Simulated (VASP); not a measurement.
# BaTiO3 with r2SCAN: from relaxation to properties

Aim: relax BaTiO3, then compute properties on the relaxed cell. The steps: relaxing cell and atoms (r2SCAN), density, ELF and potential (r2SCAN), band structure (r2SCAN), total and projected DOS (r2SCAN), zone-centre phonons (r2SCAN), independent-particle dielectric function (r2SCAN), field gradients at the nuclei (r2SCAN) and ionic relaxation at fixed cell (r2SCAN), changed input. The start is a cell from a database of measured crystal structures.

Program: VASP 6.6.1. Level of theory: r2SCAN; plane waves and PAW (Ba_sv, Ti_sv, O). Results are calculated unless marked as measured.

Report form: the programs' logs are mostly left out.

## 1. Set-up

Before any relaxation, the start is as follows. Symmetry: Pm-3m, No. 221, cubic system. Conventional cell: a = 4.006 Å, b = 4.006 Å, c = 4.006 Å, α = 90.00°, β = 90.00°, γ = 90.00°. Nearest to Ba lie 12 O at 2.83 Å. Ti has 6 O at 2.00 Å nearest. O has 2 Ti at 2.00 Å and 4 Ba at 2.83 Å nearest. Farther neighbours and most contacts between anions are not listed.

## 2. Relaxing cell and atoms (r2SCAN)

The start need not lie at this functional's minimum. ISIF = 3 frees volume, shape and positions, and EDIFFG sets the threshold on forces and stress at which the search stops. r2SCAN adds the kinetic-energy density, costs more than a GGA and is run with LASPH.

Input file INCAR:

```
SYSTEM = BaTiO3
PREC = Accurate
ENCUT = 520
EDIFF = 1E-06
NELM = 100
ISMEAR = 0
SIGMA = 0.05
LREAL = .FALSE.
ALGO = Normal
METAGGA = R2SCAN
LASPH = .TRUE.
NBANDS = 26
LORBIT = 11
LWAVE = .FALSE.
LCHARG = .FALSE.
KPAR = 4
IBRION = 2
NSW = 60
ISIF = 3
EDIFFG = -0.01
```

Input file POSCAR:

```
BaTiO3
1.0
    4.0060000000      0.0000000000      0.0000000000
    0.0000000000      4.0060000000      0.0000000000
    0.0000000000      0.0000000000      4.0060000000
Ba Ti O
1 1 3
Direct
    0.5000000000      0.5000000000      0.5000000000
    0.0000000000      0.0000000000      0.0000000000
    0.5000000000      0.0000000000      0.0000000000
    0.0000000000      0.5000000000      0.0000000000
    0.0000000000      0.0000000000      0.5000000000
```

Input file KPOINTS:

```
Automatic mesh
0
Gamma
5 5 5
0 0 0
```

PAW data sets: Ba_sv, Ti_sv and O (PBE family, release 64).

Launch:

```sh
> mpirun -np 4 vasp_std
```

Run time: 32 s. Hardware: 4 MPI ranks of Intel Xeon 6975P-C (Granite Rapids), shared host; peak memory 0.76 GiB.

The gap is read on the k-mesh alone, so it is an upper bound where the band edges lie off the mesh. Harder data sets than Ba_sv exist (the GW ones), and pressures, volumes and forces can shift noticeably with them. The PAW data sets were made with PBE, which is usual practice but a small mismatch for other functionals. The run keeps the 48 symmetry operations of its start, so it cannot find a distortion of lower symmetry.

Little changed from the start: no atom moved by 0.005 Å and no cell edge by 0.1 %.

A gap read on the k-mesh alone can miss the band edges.

Numbers from this step:

| Quantity | Value |
| --- | --- |
| electrons | 40 |
| bands | 26 |
| irreducible k-points | 10 |
| symmetry operations | 48 |
| free energy (TOTEN) | -74.2327 eV |
| Fermi energy | 3.726 eV |
| pressure | 0.006494 GPa |
| metallic | no |
| valence top at k | 0.4, 0.4, 0.4 |
| conduction bottom at k | 0, 0, 0 |
| least direct gap at k | 0, 0, 0 |
| SCF cycles over all ionic steps | 32 |
| gap on the k-mesh | 2.238 eV |
| least direct gap on the k-mesh | 2.280 eV |

It ends with forces that vanish by symmetry and a pressure of 0.01 GPa. The volume lies +0.2 % from that of the database's start.

## 3. Density, ELF and potential (r2SCAN)

The relaxed cell gets a fresh self-consistent run, on a basis set for its own volume, to fix the density and to check the remaining stress.

INCAR, as its differences from that of step 2:

```diff
@@ -14,7 +14,5 @@
 LWAVE = .FALSE.
-LCHARG = .FALSE.
-KPAR = 4
-IBRION = 2
-NSW = 60
-ISIF = 3
-EDIFFG = -0.01
+LCHARG = .TRUE.
+ISIF = 2
+LELF = .TRUE.
+LVHAR = .TRUE.
```

POSCAR, as its differences from that of step 2:

```diff
@@ -2,5 +2,5 @@
 1.0
-    4.0060000000      0.0000000000      0.0000000000
-    0.0000000000      4.0060000000      0.0000000000
-    0.0000000000      0.0000000000      4.0060000000
+    4.0085032005      0.0000000000      0.0000000000
+    0.0000000000      4.0085032005      0.0000000000
+    0.0000000000      0.0000000000      4.0085032005
 Ba Ti O
```

KPOINTS is that of step 2.

Launch:

```sh
> mpirun -np 4 vasp_std
```

The job ended after 12 s (4 MPI ranks; peak memory 0.48 GiB; 44 s of CPU time).

Numbers from this step:

| Item | Value |
| --- | --- |
| SCF cycles | 15 |
| bands | 28 |
| free energy (TOTEN) | -74.2328 eV |
| Fermi energy | 3.647 eV |
| pressure | -0.009754 GPa |
| gap on the k-mesh | 2.240 eV |
| least direct gap on the k-mesh | 2.282 eV |

Valence electrons inside each PAW sphere by angular momentum. Sphere charges, by row:

```
atom  s (e)  p (e)  d (e)  tot (e)
 Ba1  2.018  5.669  0.302     7.99
 Ti2  2.204  6.266  1.622    10.09
  O3  1.567  3.497      0    5.065
  O4  1.567  3.497      0    5.065
  O5  1.567  3.497      0    5.065
```

Electrostatic potential energy in the ac plane at fractional y = 0.000, with atoms of Ti and O within 0.2 Å of it. With pseudopotentials it is smooth inside the atoms' cores, unlike the true potential.

Values in eV, 14 rows by 14 columns, each cell a mean:
```
-60 -58 -38 -14  -2 -18 -48 -49 -40 -11  -4 -20 -48 -59
-52 -45 -25  -7   0  -3 -22 -28 -14  -1  -1 -11 -35 -48
-23 -18  -6  -1   3   4   3   3   3   4   2  -1 -11 -20
 -5  -3   0   2   4   5   5   5   5   5   3   2  -1  -4
-17  -8   2   4   5   5   4   4   4   5   5   4  -1 -11
-47 -35  -3   4   5   4   4   4   4   4   5   3 -14 -40
-46 -49 -11   3   5   4   4   3   4   4   5   3 -28 -49
-50 -44  -7   4   5   4   4   4   4   4   5   3 -22 -48
-26 -14   1   4   5   5   4   4   4   5   5   4  -3 -18
 -4  -2   1   3   4   5   5   5   5   5   4   3   0  -2
-17 -13  -4   0   3   4   4   3   4   4   2  -1  -7 -14
-42 -35 -17  -4   1   1  -7 -11  -3   2   0  -6 -25 -38
-60 -56 -35 -13  -2 -14 -44 -49 -35  -8  -3 -18 -45 -58
-60 -60 -42 -17  -4 -26 -50 -46 -47 -17  -5 -23 -52 -60
```
Columns run along a (4.0 Å; values clipped at the 3rd and 97th percentile), rows up along c (4.0 Å). Atoms in or near the plane, at fractional coordinates: Ti at (0.00, 0.00), O at (0.50, 0.00), O at (0.00, 0.50).

ELF in the ac plane at fractional y = 0.000, with atoms of Ti and O within 0.2 Å of it. It is the smooth field of the valence electrons, not physical close to the nuclei.

Values in units of 1e-1, 14 rows by 14 columns, each cell a mean:
```
9.3 8.3 4.0 1.9 5.8 8.1 6.9 6.0 7.6 8.0 3.7 2.2 5.9 8.7
6.8 5.4 2.3 1.2 5.1 7.8 8.2 8.1 8.2 7.5 3.0 1.3 3.5 5.9
2.5 2.0 0.9 0.7 2.8 5.6 7.3 7.5 6.9 5.0 1.6 0.7 1.3 2.2
3.9 3.6 2.5 1.3 1.0 2.4 4.3 4.7 3.6 1.9 0.9 1.6 3.0 3.7
8.1 8.0 6.8 4.2 1.0 0.5 0.7 0.9 0.6 0.5 1.9 5.0 7.5 8.0
6.9 7.9 8.0 6.2 2.0 0.5 0.2 0.2 0.3 0.6 3.6 6.9 8.2 7.6
4.1 6.7 8.2 7.1 2.9 0.6 0.1 0.1 0.2 0.9 4.7 7.5 8.1 6.0
5.6 7.4 8.2 6.8 2.5 0.5 0.2 0.1 0.2 0.7 4.3 7.3 8.2 6.9
8.0 8.1 7.3 4.8 1.2 0.4 0.5 0.6 0.5 0.5 2.4 5.6 7.8 8.1
6.0 5.7 4.3 2.2 0.7 1.2 2.5 2.9 2.0 1.0 1.0 2.8 5.1 5.8
2.2 1.7 0.9 0.7 2.2 4.8 6.8 7.1 6.2 4.2 1.3 0.7 1.2 1.9
4.8 3.7 1.5 0.9 4.3 7.3 8.2 8.2 8.0 6.8 2.5 0.9 2.3 4.0
9.1 7.8 3.7 1.7 5.7 8.1 7.4 6.7 7.9 8.0 3.6 2.0 5.4 8.3
9.8 9.1 4.8 2.2 6.0 8.0 5.6 4.1 6.9 8.1 3.9 2.5 6.8 9.3
```
Columns run along a (4.0 Å), rows up along c (4.0 Å). Atoms in or near the plane, at fractional coordinates: Ti at (0.00, 0.00), O at (0.50, 0.00), O at (0.00, 0.50).

Valence density in the ac plane at fractional y = 0.000, with atoms of Ti and O within 0.2 Å of it. It is the smooth field of the valence electrons, not physical close to the nuclei.

Ten even steps from '_' (0 e/Å³) to '@' (14 e/Å³), each cell a mean:
```
##++..____..--==::..____::**
--::________..::..______..::
____________________________
____________________________
....______________________..
--::____________________..::
++--..__________________::==
==--..__________________..--
....______________________..
____________________________
____________________________
::..________....__________..
**==..____..----::..____::++
@@**::____..==++--..____--##
```
Columns run along a (4.0 Å), rows up along c (4.0 Å). Atoms in or near the plane, at fractional coordinates: Ti at (0.00, 0.00), O at (0.50, 0.00), O at (0.00, 0.50).

In this run the pressure is -0.01 GPa, small enough to go on.

## 4. Band structure (r2SCAN)

The mesh alone shows little of the dispersion and can miss band extrema, so KPOINTS_OPT adds a path through the symmetry points after the self-consistent cycle.

INCAR, as its differences from that of step 3:

```diff
@@ -11,8 +11,6 @@
 LASPH = .TRUE.
-NBANDS = 26
+NBANDS = 35
 LORBIT = 11
 LWAVE = .FALSE.
-LCHARG = .TRUE.
-ISIF = 2
-LELF = .TRUE.
-LVHAR = .TRUE.
+LCHARG = .FALSE.
+KPAR = 4
```

POSCAR is that of step 3.

KPOINTS is that of step 3.

Input file KPOINTS_OPT:

```
Line mode
16
Line-mode
Reciprocal
  0.00000000   0.00000000   0.00000000 GAMMA
  0.00000000   0.50000000   0.00000000 X

  0.00000000   0.50000000   0.00000000 X
  0.50000000   0.50000000   0.00000000 M

  0.50000000   0.50000000   0.00000000 M
  0.00000000   0.00000000   0.00000000 GAMMA

  0.00000000   0.00000000   0.00000000 GAMMA
  0.50000000   0.50000000   0.50000000 R

  0.50000000   0.50000000   0.50000000 R
  0.00000000   0.50000000   0.00000000 X

  0.50000000   0.50000000   0.00000000 M
  0.50000000   0.50000000   0.50000000 R
```

Launch:

```sh
> mpirun -np 4 vasp_std
```

The job ended after 63 s (4 MPI ranks; peak memory 0.77 GiB).

Numbers from this step:

```
SCF cycles                        : 16
bands                             : 35
Fermi energy                      : 3.735 eV
pressure                          : -0.009579 GPa
least gap on mesh and path        : 2.120 eV
least direct gap on mesh and path : 2.280 eV
valence top at k                  : 0.5, 0.5, 0.5
```

Electronic bands along the path, in eV, zero at the valence-band top; v1 is the highest filled band, c1 the lowest empty one:

```
          point     v4     v3     v2     v1    c1    c2    c3    c4
              Γ  -1.12  -0.16  -0.16  -0.16  2.12  2.12  2.12  4.13
0.47 of the way  -1.51  -1.15  -0.46  -0.46  2.19  2.96  2.96  4.14
              X  -1.82  -1.82  -0.75  -0.75  2.27  3.82  3.82  4.14
0.53 of the way  -1.37  -1.34  -1.13  -0.45  3.19  3.83  3.99  4.87
              M  -1.79  -0.89  -0.89  -0.09  3.83  3.83  4.27  5.04
0.47 of the way  -1.53  -1.04  -1.02  -0.48  3.10  3.22  3.50  4.77
              Γ  -1.12  -0.16  -0.16  -0.16  2.12  2.12  2.12  4.13
0.53 of the way  -2.39  -0.71  -0.71  -0.53  3.62  3.63  3.63  6.38
              R  -2.42   0.00   0.00   0.00  4.51  4.51  4.51  7.39
0.47 of the way  -2.25  -0.85  -0.56  -0.42  3.71  4.09  4.10  6.34
              X  -1.82  -1.82  -0.75  -0.75  2.27  3.82  3.82  4.14
      jump to M  -1.79  -0.89  -0.89  -0.09  3.83  3.83  4.27  5.04
0.47 of the way  -2.50  -0.57  -0.57  -0.05  4.11  4.11  4.37  6.41
              R  -2.42   0.00   0.00   0.00  4.51  4.51  4.51  7.39
```

Of the projections kept (Ba, Ti, O), the largest for each band there; the rest of the weight can lie on other orbitals:

```
point      v4      v3      v2      v1       c1       c2       c3       c4
    Γ  O 1.00  O 0.95  O 0.95  O 0.95  Ti 0.97  Ti 0.97  Ti 0.97  Ti 0.96
    X  O 0.73  O 0.73  O 0.94  O 0.94  Ti 1.00  Ti 0.82  Ti 0.82  Ti 0.96
    M  O 0.86  O 0.89  O 0.89  O 0.98  Ti 0.84  Ti 0.84  Ti 0.87  Ti 0.89
    Γ  O 1.00  O 0.95  O 0.95  O 0.95  Ti 0.97  Ti 0.97  Ti 0.97  Ti 0.96
    R  O 0.59  O 1.00  O 1.00  O 1.00  Ti 0.83  Ti 0.83  Ti 0.83  Ba 0.85
    X  O 0.73  O 0.73  O 0.94  O 0.94  Ti 1.00  Ti 0.82  Ti 0.82  Ti 0.96
```

The path lowers the gap by 0.12 eV against the mesh alone, so a band edge lies off the mesh.

On this path the gap is indirect, 2.12 eV, with the valence top at R and the conduction bottom at Γ. The least direct gap is 2.28 eV.

## 5. Total and projected DOS (r2SCAN)

Here the states are counted by energy and projected on the atoms. The mesh is finer than in the run before.

INCAR, as its differences from that of step 4:

```diff
@@ -5,3 +5,3 @@
 NELM = 100
-ISMEAR = 0
+ISMEAR = -5
 SIGMA = 0.05
@@ -16 +16,2 @@
 KPAR = 4
+NEDOS = 2001
```

POSCAR is that of step 4.

Input file KPOINTS:

```
Automatic mesh
0
Gamma
7 7 7
0 0 0
```

Launch:

```sh
> mpirun -np 4 vasp_std
```

It took 25 s on 4 MPI ranks; peak memory 0.75 GiB.

This step gave:

* irreducible k-points: 20
* free energy (TOTEN): -74.2355 eV
* Fermi energy: 3.467 eV
* pressure: -0.005320 GPa
* valence top at k: 0.4286, 0.4286, 0.4286
* gap on the k-mesh: 2.185 eV
* least direct gap on the k-mesh: 2.284 eV

The density of states has structure finer than the step of the table below, so its rows give means over 1 eV, whole bins alone (the curve runs from -12.0 to 8.00 eV). Peaks (eV: height): total -10.2: 13.5, -9.8: 9.99, -2.4: 9.67, -0.9: 8.68; O p -3.3: 2.98, -2.6: 4.42, -2.4: 4.67, -0.9: 5.71; Ti d -3.8: 1.14, -2.4: 1.13, 3.9: 6.52; Ba p -10.2: 11.7, -9.8: 8.96; Ba d -2.6: 0.23, -2.4: 0.204, -0.9: 0.135.

States under -12.0 eV and over 8.0 eV are left out. The density of states by energy, zero at the valence-band top; means over each step; 7 of 8 lines; values in states/eV/cell:

```
energy (eV)  total      O p     Ti d     Ba p     Ba d     Ti p     Ti s
        -11  0.463   0.0138  0.00228    0.380   3.0e-4   1.3e-6   6.8e-6
        -10   5.55   0.0818   0.0119     4.85  0.00200  0.00203   4.3e-4
         -9      0        0        0        0        0        0        0
         -8      0        0        0        0        0        0        0
         -7      0        0        0        0        0        0        0
         -6      0        0        0        0        0        0        0
         -5      0        0        0        0        0        0        0
         -4   2.50     1.27    0.457  0.00993   0.0175   0.0335    0.119
         -3   4.78     2.49    0.560   0.0978   0.0877    0.176   0.0249
         -2   4.17     2.23    0.373    0.171   0.0931   0.0534   0.0151
         -1   4.85     3.18    0.118   0.0955   0.0716   0.0342  0.00645
          0   1.73     1.23   0.0172   0.0210   0.0171  0.00467   1.0e-4
          1      0        0        0        0        0        0        0
          2  0.133  0.00456    0.106        0  0.00179        0   3.9e-6
          3   1.96    0.178     1.51  0.00125   0.0182   5.9e-4   2.6e-4
          4   4.05    0.489     3.13  0.00682   0.0367  0.00288   6.2e-4
          5   1.31    0.102     1.06   2.8e-4  0.00280   0.0129   0.0122
          6   1.09    0.144    0.694   6.9e-4   0.0725   0.0147   0.0125
          7   1.69    0.273    0.747  0.00258    0.312   0.0167   0.0101
```

The gap on this mesh is 2.19 eV, over the 2.12 eV of the band run, since this mesh misses a band edge. In the top eV of the valence band the largest shares in the PAW spheres are O p 68 %. The rest lies in smaller channels or between the spheres.

## 6. Zone-centre phonons (r2SCAN)

Zone-centre modes test whether the atoms sit at a minimum within this cell. IBRION = 6 takes the force constants from differences of forces between displaced cells, so the forces must be tight.

Input file INCAR:

```
SYSTEM = BaTiO3
PREC = Accurate
ENCUT = 520
EDIFF = 1E-08
NELM = 100
ISMEAR = 0
SIGMA = 0.05
LREAL = .FALSE.
ALGO = Normal
METAGGA = R2SCAN
LASPH = .TRUE.
NBANDS = 26
LORBIT = 11
LWAVE = .FALSE.
LCHARG = .FALSE.
KPAR = 4
IBRION = 6
NFREE = 2
POTIM = 0.015
ISIF = 2
NSW = 1
```

POSCAR is that of step 5.

Input file KPOINTS:

```
Automatic mesh
0
Gamma
11 11 11
0 0 0
```

Launch:

```sh
> mpirun -np 4 vasp_std
```

The job ended after 9.3 min (4 MPI ranks; peak memory 2.5 GiB; 36 min of CPU time).

The last energy, forces, stress and levels in OUTCAR belong to the last displaced cell, not to the cell of POSCAR.

This step gave:

| Property | Result |
| --- | --- |
| bands | 26 |
| irreducible k-points | 56 |
| pressure of the cell | -1.77e-4 GPa |
| largest force of the cell | 0 eV/Å |

Transverse limit, no LO-TO splitting. The modes at Γ (shares of kinetic energy by element, %) (negative means imaginary):

```
mode  frequency (cm⁻¹)  symmetry  Ba %  Ti %  O %
   1            -212.6       T1u     0    46   54
   2            -212.6       T1u     0    46   54
   3            -212.6       T1u     0    46   54
   4              -1.5  acoustic    58    21   21
   5              -1.5  acoustic    58    21   21
   6              -1.5  acoustic    58    21   21
   7             183.9       T1u    42    29   29
   8             183.9       T1u    42    29   29
   9             183.9       T1u    42    29   29
  10             306.3       T2u     0     0  100
  11             306.3       T2u     0     0  100
  12             306.3       T2u     0     0  100
  13             472.9       T1u     0     4   96
  14             472.9       T1u     0     4   96
  15             472.9       T1u     0     4   96
```

Displacements in mode 2 (-212.6 cm⁻¹), the largest set to 1:
```
Ba1  0.00  0.00  0.00
Ti2 -0.06 -0.63 -0.07
O3   0.09  0.44  0.05
O4   0.04  1.00  0.05
O5   0.04  0.44  0.10
```

Displacements in mode 15 (472.9 cm⁻¹), the largest set to 1:
```
Ba1  0.00  0.00  0.00
Ti2  0.00 -0.18  0.01
O3   0.00  0.75 -0.03
O4   0.00 -1.00 -0.03
O5   0.00  0.75  0.04
```

The three acoustic modes lie within 1.5 cm⁻¹ of zero, but 3 optical modes are imaginary, so the cell is a saddle point and not a minimum. By the characters of their eigenvectors the optical modes sort into (cm⁻¹) infrared active: T1u 213i, T1u 184, T1u 473; silent: T2u 306.

## 7. Independent-particle dielectric function (r2SCAN)

LOPTICS sums transitions from filled to empty bands. NBANDS is raised for it.

Input file INCAR:

```
SYSTEM = BaTiO3
PREC = Accurate
ENCUT = 520
EDIFF = 1E-06
NELM = 100
ISMEAR = 0
SIGMA = 0.05
LREAL = .FALSE.
ALGO = Normal
METAGGA = R2SCAN
LASPH = .TRUE.
NBANDS = 60
LORBIT = 11
LWAVE = .FALSE.
LCHARG = .FALSE.
KPAR = 4
LOPTICS = .TRUE.
NEDOS = 1500
CSHIFT = 0.1
```

POSCAR is that of step 6.

Input file KPOINTS:

```
Automatic mesh
0
Gamma
7 7 7
0 0 0
```

Launch:

```sh
> mpirun -np 4 vasp_std
```

Run time: 33 s. Hardware: 4 MPI ranks; peak memory 0.98 GiB; 2.1 min of CPU time.

These are independent-particle spectra without excitons or local fields, and fine structure depends on the mesh and on CSHIFT.

Numbers from this step:

```yaml
scf_cycles: 15
bands: 60
irreducible_k_points: 20
fermi_energy: 3.683 eV
pressure: -0.004781 GPa
gap_on_the_k_mesh: 2.184 eV
least_direct_gap_on_the_k_mesh: 2.283 eV
```

[end of part 1 of 2]

[Lines on the potential files, build, host, timing and source positions are cut from VASP's logs without a mark.]

[Logs are printed without paths, hosts, clocks, repeated set-up lines and the standing remarks that a program may print on its own settings, such as how far it seeks lower states.]

[Hosts, paths, dates, database ids (printed as entryN), source tags and the programs' standing remarks are cut or masked in the printed files.]

[A measured line is paired with the nearest computed mode of its activity, which favours agreement.]

[In band tables of VASP the shares of atoms and orbitals are scaled to a sum of 1 inside the atoms' spheres.]
